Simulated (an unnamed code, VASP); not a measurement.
## MgCO2: VASP beside the unnamed code

File INCAR:

```
SYSTEM = MgCO2
PREC = Accurate ; ENCUT = 520
EDIFF = 1E-7 ; ISMEAR = 0
SIGMA = 0.05 ; LREAL = .False.
LASPH = .True. ; NELM = 100
ALGO = Normal ; ISIF = 2
LWAVE = .False. ; LCHARG = .False.
LDIPOL = .True. ; IDIPOL = 3
DIPOL = 0.5 0.5 0.328 ; GGA = PE
IVDW = 12 ; NBANDS = 17
```

The input KPOINTS:

```
regular mesh
0
Gamma
  9 9 1
  0 0 0
```

POSCAR

```
MgCO2
1.0
    3.2945171172      0.0000000000      0.0000000000
   -1.6472585586      2.8531355167      0.0000000000
    0.0000000000      0.0000000000     19.1500000000
Mg O C
1 2 1
Direct
    0.3333333333      0.6666666667      0.2088772846
    0.6666666667      0.3333333333      0.2088772846
    0.5000000000      1.0000000000      0.4177545692
    0.5000000000      1.0000000000      0.4778067885
```

Input for the unnamed code:

```yaml
crystal:
  lattice:
    - [3.2945171172, 0.0, 0.0]
    - [-1.6472585586, 2.8531355167, 0.0]
    - [0.0, 0.0, 19.15]
  atoms:
    - { symbol: Mg, position: [0.3333333333, 0.6666666667, 0.2088772846] }
    - { symbol: O, position: [0.6666666667, 0.3333333333, 0.2088772846] }
    - { symbol: O, position: [0.5, 1.0, 0.4177545692] }
    - { symbol: C, position: [0.5, 1.0, 0.4778067885] }
basis:
  ecutwfc: 420
kpoints:
  mp_grid: { grid: [9, 9, 1] }
hamiltonian:
  xc: pbe
  pseudopotentials: { kind: paw, paw: { folder: soft_1 } }
  dispersion: d3bj
scf:
  occupations: { method: gaussian, width: 0.05 }
output:
  forces: true
  eigenvalues: true
efield:
  axis: 3
  dipole_correction: true
  ramp_width: 0.04
```

Alike in both runs: task single point; functional PBE; dispersion D3(BJ); k mesh 9 × 9 × 1; occupations gaussian, width 0.05 eV; no spin polarisation.

|  | VASP | unnamed code |
| --- | --- | --- |
| version | VASP 6.6.1 | unnamed code |
| potentials or method | VASP PAW PBE potentials, release 64 (Mg, O, C) | scalar-relativistic, plane waves, PAW |
| plane-wave cutoff (eV) | 520 | 420 |
| valence electrons in the cell | 18 | 26 |

The unnamed code gave:

* gap on the k mesh at the Fermi level (eV): 1.88
* least direct gap on the mesh (eV): 1.97
* rms of the force components (eV/Å): 0.627

Task: Which values does VASP return?

Result: gap on the k mesh at the Fermi level (eV): 1.82; least direct gap on the mesh (eV): 1.91; rms of the force components (eV/Å): 0.297.

Atom by atom the forces differ by 0.330 eV/Å (rms over components). One of these differences is far larger than is usual between the two programs; its cause wasn't traced. The two sets of potentials don't hold the same shells in valence.

Caveats: the standard files for N, O and F lose accuracy on very short bonds.

Cost of the runs:

- unnamed code: 9.1 s of wall time on 1 thread of an Intel Xeon Platinum 8259CL (Skylake/Cascade Lake), started by `dft run input.yaml --threads 1 --pin off --max-ram 3072MiB --backend cpu --events-out ev --progress --plain --runs-dir out`.

Each time is that of a single run on a shared host, so it is rough. A run may also have computed things that aren't shown. The unnamed code was a development build. These times show the scale of the cost.
